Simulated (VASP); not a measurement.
VASP runs on Ga (space group Cmce) share one base input (PBE GGA, plane waves, VASP's PBE PAW potentials (set 64)) and change the settings named in each case.

File POSCAR:
```
Ga
1
    2.1925350000    -3.7587210000     0.0000000000
    2.1925350000     3.7587210000     0.0000000000
    0.0000000000     0.0000000000     4.5072120000
Ga
4
Direct
  0.6557000000   0.3443000000   0.4154000000
  0.3443000000   0.6557000000   0.5846000000
  0.8443000000   0.1557000000   0.9154000000
  0.1557000000   0.8443000000   0.0846000000
```

File KPOINTS:
```
Automatic mesh
0
Gamma
7 7 6
0 0 0
```

INCAR:
```
SYSTEM = Ga
PREC = Accurate
ENCUT = 300
EDIFF = 1E-6
NELM = 100
ALGO = Normal
LREAL = .FALSE.
LASPH = .TRUE.
ISMEAR = 0
SIGMA = 0.272
GGA = PE
LMAXMIX = 4
LWAVE = .FALSE.
LCHARG = .FALSE.
ISIF = 2
```

POTCAR, in this order: Ga_d (PBE.64 set). Program: vasp_std.

```json
[
 {"change": "base run", "E(σ→0) (eV/atom)": "-2.8777", "pressure (GPa)": "5.42", "largest force (eV/Å)": "0.044", "−TS (eV)": "-0.0256"},
 {"change": "GGA removed, POTCAR Ga_d (LDA.64 set)", "E(σ→0) (eV/atom)": "-3.6069", "pressure (GPa)": "-0.83", "largest force (eV/Å)": "0.006", "−TS (eV)": "-0.0274"},
 {"change": "GGA_COMPAT = .FALSE., LNONCOLLINEAR = .TRUE., LSORBIT = .TRUE., MAGMOM = 0.0 0.0 0.0 0.0 0.0 0.0 0.0 0.0 0.0 0.0 0.0 0.0, program vasp_ncl", "E(σ→0) (eV/atom)": "…", "pressure (GPa)": "…", "largest force (eV/Å)": "…", "−TS (eV)": "…"},
 {"change": "KPOINTS 4×4×3 Γ-centred mesh", "E(σ→0) (eV/atom)": "-2.9049", "pressure (GPa)": "5.76", "largest force (eV/Å)": "0.070", "−TS (eV)": "-0.0329"}
]
```

**Question.** Some entries are withheld; supply them.

**Answer.** 
- GGA_COMPAT = .FALSE., LNONCOLLINEAR = .TRUE., LSORBIT = .TRUE., MAGMOM = 0.0 0.0 0.0 0.0 0.0 0.0 0.0 0.0 0.0 0.0 0.0 0.0, program vasp_ncl, E(σ→0) (eV/atom): -2.8837
- GGA_COMPAT = .FALSE., LNONCOLLINEAR = .TRUE., LSORBIT = .TRUE., MAGMOM = 0.0 0.0 0.0 0.0 0.0 0.0 0.0 0.0 0.0 0.0 0.0 0.0, program vasp_ncl, pressure (GPa): 5.49
- GGA_COMPAT = .FALSE., LNONCOLLINEAR = .TRUE., LSORBIT = .TRUE., MAGMOM = 0.0 0.0 0.0 0.0 0.0 0.0 0.0 0.0 0.0 0.0 0.0 0.0, program vasp_ncl, largest force (eV/Å): 0.045
- GGA_COMPAT = .FALSE., LNONCOLLINEAR = .TRUE., LSORBIT = .TRUE., MAGMOM = 0.0 0.0 0.0 0.0 0.0 0.0 0.0 0.0 0.0 0.0 0.0 0.0, program vasp_ncl, −TS (eV): -0.0255

Energies of different potentials or functionals have different zeros.

The structure comes from a computed database's Ga entry; how it stands against other phases isn't given here. The cell was not relaxed at this level, its lattice was scaled by up to 2.5 %.
